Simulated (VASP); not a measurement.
OSZICAR of a VASP run on GaAs (zinc blende):

OSZICAR:
```
       N       E                     dE             d eps       ncg     rms          rms(c)
DAV:   1     0.168738773523E+02    0.16874E+02   -0.34604E+03   320   0.795E+02
DAV:   2    -0.780027346985E+01   -0.24674E+02   -0.23975E+02   472   0.960E+01
DAV:   3    -0.843580903496E+01   -0.63554E+00   -0.63554E+00   368   0.186E+01
DAV:   4    -0.843768526397E+01   -0.18762E-02   -0.18762E-02   496   0.117E+00
DAV:   5    -0.843768642882E+01   -0.11649E-05   -0.11650E-05   360   0.211E-02    0.359E+00
DAV:   6    -0.830501251835E+01    0.13267E+00   -0.27195E-01   360   0.238E+00    0.211E+00
DAV:   7    -0.827763717017E+01    0.27375E-01   -0.12482E-01   416   0.184E+00    0.585E-01
DAV:   8    -0.827734096179E+01    0.29621E-03   -0.10315E-02   368   0.609E-01    0.905E-02
DAV:   9    -0.827760983568E+01   -0.26887E-03   -0.50936E-04   464   0.172E-01    0.527E-02
DAV:  10    -0.827771321318E+01   -0.10338E-03   -0.14733E-04   368   0.887E-02    0.105E-02
DAV:  11    -0.827771663805E+01   -0.34249E-05   -0.12299E-05   488   0.181E-02    0.593E-03
DAV:  12    -0.827771738022E+01   -0.74217E-06   -0.22106E-06   336   0.101E-02
   1 F= -.82777174E+01 E0= -.82777049E+01  d E =-.827772E+01
```

**Question.** Which electronic solver shows in the log?

**Answer.** It is blocked Davidson (ALGO = Normal, or the opening steps of other solvers). The INCAR had ALGO = Normal.

**Question.** Can the final energy be trusted as converged?

**Answer.** Self-consistency was reached. It stopped with EDIFF = 1E-6, NELM = 100, NSW = 60 and EDIFFG = -0.01 after 1 ionic step (PBE GGA, plane waves, VASP's PBE PAW potentials (set 64)).

The compound is GaAs in the zinc blende structure. It was relaxed first, which changed the volume by +6 %. The start is the result of an earlier pass.
